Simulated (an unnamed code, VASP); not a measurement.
# Al15Ga41N56 (GaN/AlGaN (0001) stack, 9 of 24 barrier cations Ga) in two plane-wave programs

Wanted: the spread between two codes on one cell, functional and k mesh. The structure shown is the start of the unnamed-code relaxation below; VASP solves that cell, so the two are compared at the walk's first step.

Calculated with the unnamed code; plane waves, with VASP 6.6.1 beside it; PBE.

## 1. Starting point

The cell holds 112 atoms: 41 Ga, 56 N and 15 Al. Its edges and angles: a = 6.440 Å, b = 6.440 Å, c = 35.960 Å, α = 90.0°, β = 90.0°, γ = 120.0°. It derives from GaN (wurtzite GaN). Wurtzite (0001) bilayers, 2 x 2 surface cells at the lattice constant of GaN (3.22 A): 8 of GaN and 6 of AlN with 9 of 24 Al given to Ga at random, periodic; (so at first; earlier steps may have moved the atoms), displaced by a Gaussian of 0.015 A. Lattice constants are starting values near those of PBE. The structure's axis is c.

## 2. The unnamed code: relaxation, PBE

The unnamed code runs on its default PAW (the set named soft_2) files.

The two programs are compared at the cell with which this relaxation starts, whose forces are those of its first step.

The input, input.yaml:

```yaml
crystal:
  lattice:
    - [6.44, 0.0, 0.0]
    - [-3.22, 5.5772, 0.0]
    - [0.0, 0.0, 35.96]
  atoms:
    - { symbol: Ga, position: [0.16963, 0.33169, 0.01758] }
    - { symbol: "N", position: [0.16533, 0.33566, 0.0719] }
    - { symbol: Ga, position: [0.00304, 0.99795, 0.09079] }
    - { symbol: "N", position: [0.00139, 0.00393, 0.14486] }
    - { symbol: Ga, position: [0.1654, 0.3323, 0.16399] }
    - { symbol: "N", position: [0.16387, 0.33287, 0.21821] }
    - { symbol: Ga, position: [0.00088, 0.00157, 0.23591] }
    - { symbol: "N", position: [0.00388, 0.00242, 0.29164] }
    - { symbol: Ga, position: [0.16785, 0.33149, 0.30918] }
    - { symbol: "N", position: [0.16413, 0.33261, 0.36451] }
    - { symbol: Ga, position: [0.99786, 0.99893, 0.3818] }
    - { symbol: "N", position: [0.99713, 0.99819, 0.43715] }
    - { symbol: Ga, position: [0.16438, 0.33396, 0.45564] }
    - { symbol: "N", position: [0.16814, 0.33282, 0.50964] }
    - { symbol: Ga, position: [0.00054, 0.00455, 0.52783] }
    - { symbol: "N", position: [0.99877, 0.00051, 0.58375] }
    - { symbol: Al, position: [0.16778, 0.33499, 0.59912] }
    - { symbol: "N", position: [0.16431, 0.33026, 0.65225] }
    - { symbol: Al, position: [0.0003, 0.00158, 0.66887] }
    - { symbol: "N", position: [0.00255, 0.00077, 0.72228] }
    - { symbol: Al, position: [0.16659, 0.3367, 0.73826] }
    - { symbol: "N", position: [0.16663, 0.33465, 0.7914] }
    - { symbol: Al, position: [0.00468, 0.00409, 0.80848] }
    - { symbol: "N", position: [0.99481, 0.99612, 0.86075] }
    - { symbol: Ga, position: [0.16822, 0.33569, 0.87722] }
    - { symbol: "N", position: [0.16154, 0.33251, 0.93082] }
    - { symbol: Ga, position: [0.00156, 0.00205, 0.94651] }
    - { symbol: "N", position: [0.99978, 0.0005, 0.00017] }
    - { symbol: Ga, position: [0.16729, 0.83365, 0.01752] }
    - { symbol: "N", position: [0.16771, 0.83366, 0.07333] }
    - { symbol: Ga, position: [0.00304, 0.5005, 0.0905] }
    - { symbol: "N", position: [0.99908, 0.50114, 0.14575] }
    - { symbol: Ga, position: [0.16592, 0.83345, 0.16326] }
    - { symbol: "N", position: [0.16769, 0.83213, 0.21909] }
    - { symbol: Ga, position: [0.00174, 0.5016, 0.23592] }
    - { symbol: "N", position: [0.00139, 0.50199, 0.29104] }
    - { symbol: Ga, position: [0.16609, 0.83342, 0.30866] }
    - { symbol: "N", position: [0.16854, 0.83561, 0.36394] }
    - { symbol: Ga, position: [0.99905, 0.49647, 0.38208] }
    - { symbol: "N", position: [0.99774, 0.50302, 0.43732] }
    - { symbol: Ga, position: [0.16557, 0.83125, 0.45548] }
    - { symbol: "N", position: [0.16875, 0.82834, 0.51053] }
    - { symbol: Ga, position: [0.00425, 0.50091, 0.52731] }
    - { symbol: "N", position: [0.00177, 0.49951, 0.58262] }
    - { symbol: Al, position: [0.16454, 0.83481, 0.59933] }
    - { symbol: "N", position: [0.16591, 0.83473, 0.65191] }
    - { symbol: Al, position: [0.00193, 0.50013, 0.66844] }
    - { symbol: "N", position: [0.00093, 0.50234, 0.72223] }
    - { symbol: Ga, position: [0.16809, 0.8337, 0.73807] }
    - { symbol: "N", position: [0.16842, 0.83396, 0.79172] }
    - { symbol: Ga, position: [0.996, 0.49345, 0.808] }
    - { symbol: "N", position: [0.00569, 0.50119, 0.86091] }
    - { symbol: Al, position: [0.16619, 0.83301, 0.87709] }
    - { symbol: "N", position: [0.16336, 0.83194, 0.93006] }
    - { symbol: Ga, position: [0.00018, 0.4992, 0.94681] }
    - { symbol: "N", position: [0.00092, 0.50265, 9.0e-05] }
    - { symbol: Ga, position: [0.66922, 0.32823, 0.01753] }
    - { symbol: "N", position: [0.67217, 0.34013, 0.07276] }
    - { symbol: Ga, position: [0.4998, 0.99939, 0.09121] }
    - { symbol: "N", position: [0.50025, 0.00183, 0.14558] }
    - { symbol: Ga, position: [0.66412, 0.33418, 0.16372] }
    - { symbol: "N", position: [0.66953, 0.33304, 0.21832] }
    - { symbol: Ga, position: [0.50163, 0.00065, 0.23649] }
    - { symbol: "N", position: [0.50139, 0.00312, 0.29159] }
    - { symbol: Ga, position: [0.6726, 0.33632, 0.30951] }
    - { symbol: "N", position: [0.66369, 0.33495, 0.36447] }
    - { symbol: Ga, position: [0.50329, 0.00281, 0.38192] }
    - { symbol: "N", position: [0.50116, 0.99849, 0.43797] }
    - { symbol: Ga, position: [0.6612, 0.3286, 0.45426] }
    - { symbol: "N", position: [0.66309, 0.33032, 0.51083] }
    - { symbol: Ga, position: [0.49743, 0.99639, 0.52827] }
    - { symbol: "N", position: [0.49697, 0.99667, 0.58324] }
    - { symbol: Ga, position: [0.66753, 0.33216, 0.59959] }
    - { symbol: "N", position: [0.66914, 0.33768, 0.6526] }
    - { symbol: Al, position: [0.50378, 0.00029, 0.66801] }
    - { symbol: "N", position: [0.50497, 0.99853, 0.72183] }
    - { symbol: Al, position: [0.66476, 0.33279, 0.73814] }
    - { symbol: "N", position: [0.66803, 0.33511, 0.79218] }
    - { symbol: Al, position: [0.49806, 0.99668, 0.80707] }
    - { symbol: "N", position: [0.4962, 0.9955, 0.8613] }
    - { symbol: Al, position: [0.66509, 0.3325, 0.87708] }
    - { symbol: "N", position: [0.66226, 0.33102, 0.93076] }
    - { symbol: Ga, position: [0.50084, 0.99881, 0.94736] }
    - { symbol: "N", position: [0.49649, 0.99907, 0.9999] }
    - { symbol: Ga, position: [0.66277, 0.83854, 0.01795] }
    - { symbol: "N", position: [0.66699, 0.83885, 0.0731] }
    - { symbol: Ga, position: [0.50018, 0.49837, 0.0907] }
    - { symbol: "N", position: [0.49752, 0.50214, 0.14556] }
    - { symbol: Ga, position: [0.6686, 0.83657, 0.16363] }
    - { symbol: "N", position: [0.66765, 0.83408, 0.21827] }
    - { symbol: Ga, position: [0.50402, 0.50415, 0.23669] }
    - { symbol: "N", position: [0.50088, 0.49764, 0.29107] }
    - { symbol: Ga, position: [0.66497, 0.83665, 0.30913] }
    - { symbol: "N", position: [0.66888, 0.83123, 0.36411] }
    - { symbol: Ga, position: [0.50146, 0.50248, 0.38212] }
    - { symbol: "N", position: [0.50051, 0.50004, 0.43723] }
    - { symbol: Ga, position: [0.66418, 0.83355, 0.45487] }
    - { symbol: "N", position: [0.6672, 0.83466, 0.50973] }
    - { symbol: Ga, position: [0.4994, 0.4992, 0.52798] }
    - { symbol: "N", position: [0.50054, 0.49743, 0.58311] }
    - { symbol: Al, position: [0.6695, 0.82938, 0.59865] }
    - { symbol: "N", position: [0.66424, 0.83258, 0.65307] }
    - { symbol: Ga, position: [0.4991, 0.49813, 0.66878] }
    - { symbol: "N", position: [0.50011, 0.50302, 0.72204] }
    - { symbol: Ga, position: [0.66901, 0.83155, 0.73931] }
    - { symbol: "N", position: [0.66947, 0.83509, 0.79141] }
    - { symbol: Al, position: [0.49714, 0.49767, 0.80751] }
    - { symbol: "N", position: [0.49852, 0.50076, 0.86061] }
    - { symbol: Al, position: [0.6694, 0.8359, 0.87679] }
    - { symbol: "N", position: [0.66912, 0.83269, 0.93096] }
    - { symbol: Al, position: [0.50253, 0.50302, 0.94619] }
    - { symbol: "N", position: [0.5017, 0.5039, 0.99974] }
kpoints:
  mp_grid: { grid: [3, 3, 1] }
hamiltonian:
  xc: pbe
scf:
  occupations: { method: fermi_dirac, width: 0.025 }
output:
  forces: true
relax:
  f_tol: 0.04
  max_steps: 150
  cell: { fix: [a, b, alpha, beta, gamma] }
```

Started as:

```bash
dft run input.yaml --threads 9 --pin off --max-ram 76800MiB --backend cuda --events-out ev --progress --plain --runs-dir out
```

Numbers of over 12 decimals in the logs are rounded to 6 here.

The log of the run:

```text
Engine: dft, x86_64-unknown-linux-gnu
Pseudopotentials: kind: paw
Pseudopotential: Ga, paw, valence charge 13, recommended cutoff 420 eV (normal), Ga.paw
Pseudopotential: N, paw, valence charge 5, recommended cutoff 420 eV (normal), N.paw
Pseudopotential: Al, paw, valence charge 3, recommended cutoff 420 eV (normal), Al.paw
Functional definition: PBE
  parameter kappa = 0.804
  parameter beta = 0.066725
  exchange = pbe_x(kappa = kappa, mu = beta*pi^2/3)
  correlation = pbe_c(beta = beta)
device memory: the entry about to start is reckoned to put 27.5 GiB on a device that reports 78.0 GiB free
GPU FFT provider: cuFFT
GPU libraries: cuBLAS 13.8.2, cuFFT 12.4.0, cuSOLVER 12.3.4
Crystal: 112 atoms, lattice volume = 1291.581 Å³
Basis set: ecut = 420 eV, 25309 PW (Γ), exchange–correlation on 90×90×486 points (8 copies of the dense FFT grid, shifted against one another)
Bands: 541, of which v1, the nominal top of the filled ones, is band 429 counted from 1 (428 counted from 0)
Symmetry: 1 space group operations
Space group: P1 (ITA 1), of the structure as read, at distance tolerance 1.1e-4 Å
k-points: 5 of 9 (time reversal used)
Non-local potential: Ga, projectors of the file, l = 0: 2, l = 1: 2, l = 2: 3, l = 3: 1
Non-local potential: N, projectors of the file, l = 0: 2, l = 1: 2, l = 2: 1
Non-local potential: Al, projectors of the file, l = 0: 2, l = 1: 2, l = 2: 1
PAW form: soft (Blöchl's): semilocal exchange-correlation on the pseudo side does not see the compensation charge
PAW one-centre angular grid: Ga, 590 points (default); XC on 64 Gauss nodes
PAW one-centre angular grid: N, 110 points (default); XC on 64 Gauss nodes
PAW one-centre angular grid: Al, 110 points (default); XC on 64 Gauss nodes
Initial density: superposition of atomic densities (neutral atoms: chi_scale 0, normalization atom), corrected by the library's trained network
Initial wavefunctions: pseudopotential atomic-orbital guess
GPU buffer pool allocated for 492075 grid points (all kernels)
GPU transforms: local potential and band sums: pruned to the plane-wave sphere, on 45×45×243
Functional: x = pbe(κ = 0.804, μ = 0.219515), c = pbe(β = 0.066725)
SCF iter   1: F=—  HF=-184746.238760 eV  |F-HF|=—  |Δ(HF+E_count)|=         —  Δρ=1.11e-3  dr2=3.83e-2  ethr=1.77e-3  ⟨swp⟩=6.0  Hψ=10359  notcnv=0  defer=44
preconditioner: auto → Resta (q_TF=auto, 2.549 Å⁻¹)  ε∞=4.6  [insulator: Δε(μ)=1.765 eV  Ē_g=15.951 eV  σ=0.025 eV  W_gap=1.00  n_scr=382 (ndim 8)  ℏωp=30.3 eV  f_vac=0.001  D(μ)=0.00/eV (n_scr^D=0)  ε∞_Penn≈4.6]
SCF iter   2: F=—  HF=-184746.244870 eV  |F-HF|=—  |Δ(HF+E_count)|=   6.11e-3  Δρ=6.53e-4  dr2=2.04e-2  ethr=4.46e-6  ⟨swp⟩=2.0  Hψ=4440  notcnv=0  defer=421
SCF iter   3: F=—  HF=-184746.246989 eV  |F-HF|=—  |Δ(HF+E_count)|=   2.12e-3  Δρ=3.25e-4  dr2=6.05e-3  ethr=2.38e-6  ⟨swp⟩=2.0  Hψ=3797  notcnv=0  defer=421
SCF iter   4: F=—  HF=-184746.244733 eV  |F-HF|=—  |Δ(HF+E_count)|=   2.26e-3  Δρ=1.33e-4  dr2=2.94e-3  ethr=7.05e-7  ⟨swp⟩=2.0  Hψ=4137  notcnv=0  defer=421
SCF iter   5: F=—  HF=-184746.244741 eV  |F-HF|=—  |Δ(HF+E_count)|=   8.60e-6  Δρ=7.79e-5  dr2=7.99e-4  ethr=3.43e-7  ⟨swp⟩=2.0  Hψ=2629  notcnv=0  defer=421
SCF iter   6: F=—  HF=-184746.244256 eV  |F-HF|=—  |Δ(HF+E_count)|=   4.85e-4  Δρ=3.55e-5  dr2=1.82e-4  ethr=9.31e-8  ⟨swp⟩=2.0  Hψ=2650  notcnv=0  defer=421
SCF iter   7: F=—  HF=-184746.244215 eV  |F-HF|=—  |Δ(HF+E_count)|=   4.08e-5  Δρ=2.11e-5  dr2=1.26e-5  ethr=2.12e-8  ⟨swp⟩=2.0  Hψ=3981  notcnv=0  defer=421
SCF iter   8: F=—  HF=-184746.246041 eV  |F-HF|=—  |Δ(HF+E_count)|=   1.83e-3  Δρ=1.54e-5  dr2=3.14e-6  ethr=1.47e-9  ⟨swp⟩=2.0  Hψ=4842  notcnv=0  defer=525
SCF iter   9: F=—  HF=-184746.246039 eV  |F-HF|=—  |Δ(HF+E_count)|=   1.88e-6  Δρ=4.82e-6  dr2=4.63e-7  ethr=3.66e-10  ⟨swp⟩=2.0  Hψ=4287  notcnv=0  defer=525
SCF iter  10: F=-184746.246039 eV  HF=-184746.246039 eV  |F-HF|=2.17e-8  |Δ(HF+E_count)|=   2.62e-8  Δρ=1.46e-6  dr2=3.25e-8  ethr=1.17e-11  ⟨swp⟩=2.0  Hψ=8892  notcnv=0
SCF 1 converged in 10 iterations: F = -184746.246039 eV  dr2 = 3.25e-8
  greatest PAW one-centre occupation: 0.996 electrons in one spin orbital (limit 2), on the Ga atom at site 104 (counted from 0), in its partial waves of l = 2
relax step   1: F+E_penalty+E_count = -184746.24603876 eV  Δ(F+E_penalty+E_count) = +0.000e0 eV  max|allowed force component| = 1.693e0 eV/Å  Δτ_max = 0.0000 Å  P = -0.913 GPa  Ω = 1291.581 Å³  fix = [a, b, alpha, beta, gamma]  reactions: a -2.672, b -2.480 GPa; alpha -0.076, beta +0.064, gamma +1.640 GPa/rad  (10 SCF iters, dr2 threshold 1.00e-7 eV, accepted)
device memory: the entry about to start is reckoned to put 26.5 GiB (of the 27.5 GiB reckoned in all, the device holds 1.0 GiB already) on a device that reports 65.1 GiB free
GPU FFT provider: cuFFT
GPU libraries: cuBLAS 13.8.2, cuFFT 12.4.0, cuSOLVER 12.3.4
Crystal: 112 atoms, lattice volume = 1297.416 Å³
[...]
- { symbol: Ga, position: [0.000269093, 0.000244725, 0.237011] }
    - { symbol: N, position: [0.00026688, 0.000259326, 0.291767] }
    - { symbol: Ga, position: [0.166946, 0.333646, 0.309436] }
    - { symbol: N, position: [0.166969, 0.333681, 0.364189] }
    - { symbol: Ga, position: [1.000229, 1.000280, 0.381822] }
    - { symbol: N, position: [1.000201, 1.000285, 0.436538] }
    - { symbol: Ga, position: [0.166822, 0.333334, 0.454274] }
    - { symbol: N, position: [0.166721, 0.333086, 0.509006] }
    - { symbol: Ga, position: [0.000383327, 0.000110798, 0.526958] }
    - { symbol: N, position: [1.000457, 2.0352101371627243e-5, 0.582075] }
    - { symbol: Al, position: [0.166275, 0.333414, 0.597650] }
    - { symbol: N, position: [0.159304, 0.330339, 0.650437] }
    - { symbol: Al, position: [0.000283067, 0.000793137, 0.666951] }
    - { symbol: N, position: [0.0037644, 0.00786141, 0.719779] }
    - { symbol: Al, position: [0.165963, 0.332807, 0.737565] }
    - { symbol: N, position: [0.169780, 0.329043, 0.790533] }
    - { symbol: Al, position: [0.000247226, 0.000747045, 0.807721] }
    - { symbol: N, position: [0.996679, 0.993366, 0.860467] }
    - { symbol: Ga, position: [0.168424, 0.333383, 0.877446] }
    - { symbol: N, position: [0.174385, 0.336968, 0.931816] }
    - { symbol: Ga, position: [-0.000986522, -0.00141734, 0.947820] }
    - { symbol: N, position: [0.999814, -0.00037112, 0.00240768] }
    - { symbol: Ga, position: [0.167052, 0.833604, 0.019941] }
    - { symbol: N, position: [0.167026, 0.833636, 0.074602] }
    - { symbol: Ga, position: [0.000211473, 0.500031, 0.092078] }
    - { symbol: N, position: [1.000205, 0.500124, 0.146855] }
    - { symbol: Ga, position: [0.166877, 0.833571, 0.164526] }
    - { symbol: N, position: [0.166895, 0.833587, 0.219298] }
    - { symbol: Ga, position: [0.000266175, 0.500302, 0.237007] }
    - { symbol: N, position: [0.000258876, 0.500283, 0.291758] }
    - { symbol: Ga, position: [0.166948, 0.833585, 0.309445] }
    - { symbol: N, position: [0.166958, 0.833562, 0.364199] }
    - { symbol: Ga, position: [1.000179, 0.500206, 0.381885] }
    - { symbol: N, position: [1.000127, 0.500156, 0.436653] }
    - { symbol: Ga, position: [0.166815, 0.833762, 0.454219] }
    - { symbol: N, position: [0.166713, 0.833912, 0.508905] }
    - { symbol: Ga, position: [0.00107535, 0.500893, 0.526673] }
    - { symbol: N, position: [0.00820222, 0.504606, 0.581393] }
    - { symbol: Al, position: [0.166649, 0.833334, 0.597962] }
    - { symbol: N, position: [0.166533, 0.833018, 0.651119] }
    - { symbol: Al, position: [0.00116818, 0.500336, 0.667627] }
    - { symbol: N, position: [-0.00276057, 0.493215, 0.720715] }
    - { symbol: Ga, position: [0.167482, 0.834681, 0.737343] }
    - { symbol: N, position: [0.170970, 0.841296, 0.791888] }
    - { symbol: Ga, position: [0.999028, 0.498916, 0.807491] }
    - { symbol: N, position: [-0.00391149, 0.502938, 0.861865] }
    - { symbol: Al, position: [0.167600, 0.834692, 0.876894] }
    - { symbol: N, position: [0.167071, 0.833969, 0.929594] }
    - { symbol: Ga, position: [-0.000685038, 0.500780, 0.947731] }
[...]
- { symbol: Ga, position: [0.666218, 0.334091, 0.019676] }
[...]
- { symbol: Ga, position: [0.500382, 1.000344, 0.092151] }
[...]
- { symbol: Ga, position: [0.666986, 0.333584, 0.164588] }
[...]
- { symbol: Ga, position: [0.500219, 0.000249127, 0.236998] }
[...]
- { symbol: Ga, position: [0.666916, 0.333599, 0.309435] }
[...]
- { symbol: Ga, position: [0.500324, 0.00033484, 0.381881] }
[...]
- { symbol: Al, position: [0.499851, -0.000534035, 0.667199] }
[...]
- { symbol: Al, position: [0.667010, 0.332630, 0.737298] }
[...]
- { symbol: Al, position: [0.501088, 1.001473, 0.807869] }
[...]
- { symbol: Al, position: [0.665290, 0.333172, 0.877273] }
[...]
- { symbol: Ga, position: [0.666986, 0.833664, 0.164585] }
[...]
- { symbol: Ga, position: [0.500254, 0.500264, 0.237004] }
[...]
- { symbol: Ga, position: [0.666881, 0.833576, 0.309433] }
[...]
- { symbol: Ga, position: [0.500285, 0.500243, 0.381885] }
[...]
- { symbol: Ga, position: [0.667155, 0.833704, 0.454282] }
    - { symbol: N, position: [0.667378, 0.833818, 0.509023] }
    - { symbol: Ga, position: [0.499908, 0.500595, 0.526792] }
    - { symbol: N, position: [0.496431, 0.504051, 0.581619] }
    - { symbol: Al, position: [0.667229, 0.834026, 0.597703] }
    - { symbol: N, position: [0.670358, 0.840702, 0.650541] }
    - { symbol: Ga, position: [0.499253, 0.500518, 0.667664] }
    - { symbol: N, position: [0.496489, 0.493658, 0.722144] }
    - { symbol: Ga, position: [0.667773, 0.835440, 0.737795] }
    - { symbol: N, position: [0.667084, 0.834372, 0.792489] }
    - { symbol: Al, position: [0.500234, 0.499113, 0.807083] }
    - { symbol: N, position: [0.507680, 0.503219, 0.859942] }
    - { symbol: Al, position: [0.666462, 0.832587, 0.876790] }
    - { symbol: N, position: [0.662801, 0.825666, 0.929890] }
    - { symbol: Al, position: [0.501583, 0.501025, 0.947774] }
    - { symbol: N, position: [0.501017, 0.500767, 1.000856] }
```

Elapsed: 24 s, on 1 × NVIDIA H100 80GB HBM3 with 9 threads of AMD EPYC 7R13 (Zen 3), shared host; peak memory 1.5 GiB.

Reading the cycles: dr2 is the Hartree energy of the density residual (eV), the measure of convergence; HF is the Harris–Foulkes estimate of the energy, which meets the free energy F at convergence.

(Continued in part 2 of 2.)

[Lines on the potential files, build, host, timing and source positions are cut from VASP's logs without a mark.]

[Logs are printed without paths, hosts, clocks, repeated set-up lines and the standing remarks that a program may print on its own settings, such as how far it seeks lower states.]

[Hosts, paths, dates, database ids (printed as entryN), source tags and the programs' standing remarks are cut or masked in the printed files.]

[VASP runs that did not converge can be left out without a line of their own.]
